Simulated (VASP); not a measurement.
# Li3Pd (Pm-3m) in VASP: a series of runs, part 2 of 2

VASP 6.6.1.

## (3) Relaxation of cell and atoms, PBE

This run uses another cell than the first one, of 19.19 Å³/atom.

The input, INCAR:

```
SYSTEM = Li3Pd
  PREC = Accurate
  ENCUT = 750
  EDIFF = 1E-7
  ISMEAR = -1
  SIGMA = 0.1
  LREAL = .FALSE.
  LASPH = .TRUE.
  NELM = 120
  ALGO = Normal
  ISIF = 3
  LWAVE = .FALSE.
  LCHARG = .FALSE.
  GGA = PE
  IBRION = 2
  NSW = 80
  EDIFFG = -0.03
  GGA_COMPAT = .FALSE.
  NELMIN = 4
```

The input, KPOINTS:

```
Automatic mesh
0
G
  5 5 5
  0 0 0
```

The input, POSCAR:

```
Li3Pd
1.0
    4.2500000000      0.0000000000      0.0000000000
    0.0000000000      4.2500000000      0.0000000000
    0.0000000000      0.0000000000      4.2500000000
Pd Li
1 3
Direct
    0.0000000000      0.0000000000      0.0000000000
    0.5000000000      0.0000000000      0.0000000000
    0.0000000000      0.0000000000      0.5000000000
    0.0000000000      0.5000000000      0.0000000000
```

Potentials or basis: VASP PAW PBE potentials, release 64 (Pd, Li_sv).

The run is started by

```bash
$ cat potpaw_PBE.64/Pd/POTCAR potpaw_PBE.64/Li_sv/POTCAR > POTCAR
$ mpirun -np 1 vasp_std > vasp.out
```

OUTCAR:

```text
SYSTEM = Li3Pd
   PREC = Accurate
   ENCUT = 750
   EDIFF = 1E-7
   ISMEAR = -1
   LREAL = .FALSE.
   LASPH = .TRUE.
   NELM = 120
   ISIF = 3
   GGA = PE
   IBRION = 2
   NSW = 80
   EDIFFG = -0.03
   NELMIN = 4

 ion  position               nearest neighbor table
   1  0.000  0.000  0.000-   2 2.12   3 2.12   4 2.12   3 2.12   4 2.12   2 2.12
   2  0.500  0.000  0.000-   1 2.12   1 2.12
   3  0.000  0.000  0.500-   1 2.12   1 2.12
   4  0.000  0.500  0.000-   1 2.12   1 2.12

  LATTYP: Found a simple cubic cell.
 ALAT       =     4.2500000000

  Lattice vectors:

 A1 = (   4.2500000000,   0.0000000000,   0.0000000000)
 A2 = (   0.0000000000,   4.2500000000,   0.0000000000)
 A3 = (   0.0000000000,   0.0000000000,   4.2500000000)

Analysis of symmetry for initial positions (statically):
=====================================================================
 Subroutine PRICEL returns:
 Original cell was already a primitive cell.

 Routine SETGRP: Setting up the symmetry group for a
[... 147 lines left out ...]

--------------------------------------- Ionic step        1  -------------------------------------------

 number of electron      19.0000009 magnetization

 Free energy of the ion-electron system (eV)
  ---------------------------------------------------
  ext. energy  EPLUGINS =         0.00000000
  ---------------------------------------------------
  free energy    TOTEN  =        -9.37453843 eV

  energy without entropy =       -9.34582207  energy(sigma->0) =       -9.36018025

------------------------ aborting loop because EDIFF is reached ----------------------------------------

  FORCE on cell =-STRESS in cart. coord.  units (eV):
  Direction    XX          YY          ZZ          XY          YZ          ZX
  --------------------------------------------------------------------------------------
  -------------------------------------------------------------------------------------
  Total        6.7234203      6.7234203      6.7234203      0.0000000     -0.0000000     -0.0000000
  in kB      140.3246785    140.3246785    140.3246785      0.0000000     -0.0000000     -0.0000000
  external PRESSURE =     140.3246785 kB  Pullay stress =       0.0000000 kB
[... 139 lines left out ...]
--------------------------------------- Ionic step        5  -------------------------------------------

 number of electron      18.9999994 magnetization

 Free energy of the ion-electron system (eV)
  ---------------------------------------------------
  ext. energy  EPLUGINS =         0.00000000
  ---------------------------------------------------
  free energy    TOTEN  =       -10.61390452 eV

  energy without entropy =      -10.56942938  energy(sigma->0) =      -10.59166695

 E-fermi :   0.4705     XC(G=0):  -6.5106

 val. band max:        0.4640197515   @ k =   0.4000   0.4000   0.0000
 cond. band min:       0.6599541070   @ k =   0.4000   0.4000   0.0000
 fundamental gap:      0.1959343554
 Fermi energy:         0.4705189202

 k-point     1 :       0.0000    0.0000    0.0000
  band No.  band energies     occupation
      1     -46.2881      2.00000
      2     -46.2843      2.00000
      3     -46.2843      2.00000
      4      -2.8163      2.00000
      5      -1.9750      2.00000
      6      -1.9750      2.00000
      7      -1.7311      2.00000
      8      -1.7311      2.00000
      9      -1.7311      2.00000
     10       1.8499      0.00000
     11       1.8499      0.00000
     12       1.8499      0.00000
     13       4.0882      0.00000
[... 173 lines left out ...]
  FREE ENERGIE OF THE ION-ELECTRON SYSTEM (eV)
  ---------------------------------------------------
  free  energy   TOTEN  =       -10.6139045214 eV

  energy  without entropy=      -10.5694293823  energy(sigma->0) =      -10.59166695

 reached required accuracy - stopping structural energy minimisation
```

CONTCAR:

```text
Li3Pd
   1.00000000000000
     4.8858079656850855    0.0000000000000000   -0.0000000000000000
     0.0000000000000000    4.8858079656850855    0.0000000000000000
    -0.0000000000000000   -0.0000000000000000    4.8858079656850855
  Pd              Li
     1     3
Direct
     0.0000000000000000    0.0000000000000000    0.0000000000000000
     0.5000000000000000    0.0000000000000000    0.0000000000000000
     0.0000000000000000    0.0000000000000000    0.5000000000000000
     0.0000000000000000    0.5000000000000000    0.0000000000000000

  0.00000000E+00  0.00000000E+00  0.00000000E+00
  0.00000000E+00  0.00000000E+00  0.00000000E+00
  0.00000000E+00  0.00000000E+00  0.00000000E+00
  0.00000000E+00  0.00000000E+00  0.00000000E+00
```

Run time: 1.7 min. Hardware: 1 thread of Intel Xeon 8481C, shared host; peak memory 0.25 GiB.

What came out:

| Item | Value |
| --- | --- |
| Free energy | -10.6139 eV |
| Relaxed volume | 29.16 Å³/atom |
| Relaxed cell | a = 4.886 Å, b = 4.886 Å, c = 4.886 Å, α = 90.00°, β = 90.00°, γ = 90.00° |
| Space group after relaxing (to 0.1 Å) | Pm-3m (No. 221) |
| Energy gained by relaxing | 309.8 meV/atom |
| Ionic steps | 5 |
| Pressure after relaxing | 0.0 GPa |
| Band gap on the k mesh | zero (an odd number of electrons rules out a gap without spin polarisation) |

Step by step:
```
step  energy change (eV)  largest force (eV/Å)  pressure (GPa)  volume (Å³)
   1              0.0000                0.0000           14.03        76.77
   2             -1.0320                0.0000            3.93        97.00
   3             -1.2166                0.0000            1.07       109.46
   4             -1.2387                0.0000            0.18       115.31
   5             -1.2394                0.0000            0.00       116.63
```

Final structure:
```xyz
4
Lattice="4.8858 0.0000 0.0000 0.0000 4.8858 0.0000 0.0000 0.0000 4.8858" Properties=species:S:1:pos:R:3 pbc="T T T"
Pd    0.0000    0.0000    0.0000
Li    2.4429    0.0000    0.0000
Li    0.0000    0.0000    2.4429
Li    0.0000    2.4429    0.0000
```

Levels at points of the mesh, in eV from the Fermi level:
```
           k point  band 6  band 7  band 8  band 9  band 10  band 11  band 12  band 13
(0.00, 0.00, 0.00)   -2.45   -2.20   -2.20   -2.20     1.38     1.38     1.38     3.62
```

Caveat: the volume moved by over 15 % at a fixed basis, so the end points are rough.

## (4) Single point, PBE

This run uses another cell than the first one, of 13.87 Å³/atom.

The input, INCAR:

```
SYSTEM = Li3Pd
ALGO = Normal
EDIFF = 1E-6
ENCUT = 750
GGA = PE
GGA_COMPAT = .False.
ISIF = 2
ISMEAR = -1
LASPH = .True.
LCHARG = .False.
LREAL = .False.
LWAVE = .False.
NBANDS = 18
NELM = 120
PREC = Accurate
SIGMA = 0.1
```

The input, KPOINTS:

```
k-points
0
Gamma
  5 5 5
  0 0 0
```

The input, POSCAR:

```
Li3Pd
1.0
    3.8141983758      0.0000000000      0.0000000000
    0.0000000000      3.8141983758      0.0000000000
    0.0000000000      0.0000000000      3.8141983758
Pd Li
1 3
Direct
    0.0000000000      0.0000000000      0.0000000000
    0.5000000000      0.0000000000      0.0000000000
    0.0000000000      0.0000000000      0.5000000000
    0.0000000000      0.5000000000      0.0000000000
```

The run is started by

```bash
$ cat potpaw_PBE.64/Pd/POTCAR potpaw_PBE.64/Li_sv/POTCAR > POTCAR
$ mpirun -np 1 vasp_std > vasp.out
```

It took 9.7 s on 1 thread of Intel Xeon 8481C, shared host; peak memory 0.21 GiB.

Results (log left out):

* Free energy: -5.7913 eV
* Pressure: 46.0 GPa
* Band gap on the k mesh: zero (an odd number of electrons rules out a gap without spin polarisation)

Levels at points of the mesh, in eV from the Fermi level:
```tsv
k point	band 7	band 8	band 9	band 10	band 11	band 12
(0.00, 0.00, 0.00)	-3.94	-3.74	-3.74	1.85	1.85	1.85
```

Caveat: the cell stands under pressure.

## (5) Single point, PBE

This run uses another cell than the first one, of 29.16 Å³/atom.

The input, INCAR:

```
SYSTEM = Li3Pd
PREC = Accurate
ENCUT = 750
EDIFF = 1E-6
ISMEAR = -1
SIGMA = 0.1
LREAL = .False.
LASPH = .True.
NELM = 120
ALGO = Normal
ISIF = 2
LWAVE = .False.
LCHARG = .False.
GGA = PE
NBANDS = 18
GGA_COMPAT = .False.
```

The input, KPOINTS:

```
regular mesh
0
Gamma
  5 5 5
  0 0 0
```

The input, POSCAR:

```
Li3Pd
1.0
    4.8859334836      0.0000000000      0.0000000000
    0.0000000000      4.8859334836      0.0000000000
    0.0000000000      0.0000000000      4.8859334836
Pd Li
1 3
Direct
    0.0000000000      0.0000000000      0.0000000000
    0.5000000000      0.0000000000      0.0000000000
    0.0000000000      0.0000000000      0.5000000000
    0.0000000000      0.5000000000      0.0000000000
```

Potentials or basis: VASP PAW PBE potentials, release 64 (Pd, Li_sv).

The run is started by

```bash
$ cat potpaw_PBE.64/Pd/POTCAR potpaw_PBE.64/Li_sv/POTCAR > POTCAR
$ mpirun -np 1 vasp_std > vasp.out
```

OUTCAR:

```text
SYSTEM = Li3Pd
   PREC = Accurate
   ENCUT = 750
   EDIFF = 1E-6
   ISMEAR = -1
   LREAL = .False.
   LASPH = .True.
   NELM = 120
   ISIF = 2
   GGA = PE

 ion  position               nearest neighbor table
   1  0.000  0.000  0.000-   2 2.44   3 2.44   4 2.44   3 2.44   4 2.44   2 2.44
   2  0.500  0.000  0.000-   1 2.44   1 2.44
   3  0.000  0.000  0.500-   1 2.44   1 2.44
   4  0.000  0.500  0.000-   1 2.44   1 2.44

  LATTYP: Found a simple cubic cell.
 ALAT       =     4.8859334836
[... 388 lines left out ...]

  FORCE on cell =-STRESS in cart. coord.  units (eV):
  Direction    XX          YY          ZZ          XY          YZ          ZX
  --------------------------------------------------------------------------------------
  -------------------------------------------------------------------------------------
  Total       -0.0321734     -0.0321734     -0.0321734      0.0000000     -0.0000000      0.0000000
  in kB       -0.4419421     -0.4419421     -0.4419421      0.0000000     -0.0000000      0.0000000
  external PRESSURE =      -0.4419421 kB  Pullay stress =       0.0000000 kB

 VOLUME and BASIS-vectors are now :
 -----------------------------------------------------------------------------
  energy-cutoff  :      750.00
  volume of cell :      116.64
      direct lattice vectors                 reciprocal lattice vectors
     4.885933484  0.000000000  0.000000000     0.204669180  0.000000000  0.000000000
     0.000000000  4.885933484  0.000000000     0.000000000  0.204669180  0.000000000
     0.000000000  0.000000000  4.885933484     0.000000000  0.000000000  0.204669180

 POSITION                                       TOTAL-FORCE (eV/Angst)
 -----------------------------------------------------------------------------------
      0.00000      0.00000      0.00000         0.000000      0.000000      0.000000
      2.44297      0.00000      0.00000         0.000000      0.000000      0.000000
      0.00000      0.00000      2.44297         0.000000      0.000000      0.000000
      0.00000      2.44297      0.00000         0.000000      0.000000      0.000000
 -----------------------------------------------------------------------------------
    total drift:                                0.000000      0.000000      0.000000

  FREE ENERGIE OF THE ION-ELECTRON SYSTEM (eV)
  ---------------------------------------------------
  free  energy   TOTEN  =       -10.6415322204 eV

  energy  without entropy=      -10.5970425892  energy(sigma->0) =      -10.61928740
```

It took 41 s on 1 thread of Intel Xeon 8481C, shared host; peak memory 0.32 GiB.

Results:

```yaml
Free_energy: -10.6415 eV
Pressure: 0.0 GPa
Band_gap_on_the_k_mesh: zero (an odd number of electrons rules out a gap without spin polarisation)
```

## (6) Overview

| task | cell | k mesh | gap on the mesh (eV) | pressure (GPa) |
| --- | --- | --- | --- | --- |
| single point | a = 3.583 Å, 4 atoms, atomic positions A | 6 × 6 × 6 | none | 14.8 |
| relaxation of cell and atoms | relaxed from a = 4.250 Å, 4 atoms, atomic positions B | 5 × 5 × 5 | none | 0.0 |
| single point | a = 3.814 Å, 4 atoms, atomic positions B | 5 × 5 × 5 | none | 46.0 |
| single point | a = 4.886 Å, 4 atoms, atomic positions B | 5 × 5 × 5 | none | 0.0 |

Alike in all rows: level PBE; potentials or basis VASP PAW PBE potentials, release 64 (Pd, Li_sv); no spin polarisation; cutoff (eV) 750; smearing fermi-dirac 0.1 eV.

Caveats: the cell stands under pressure (at least some runs); the volume moved by over 15 % at a fixed basis, so the end points are rough (at least some runs).

Total energies depend on the potentials used, so only differences within one code and one set of settings carry meaning.

The gap in the log of VASP goes by the Fermi energy; the results here count the filled bands.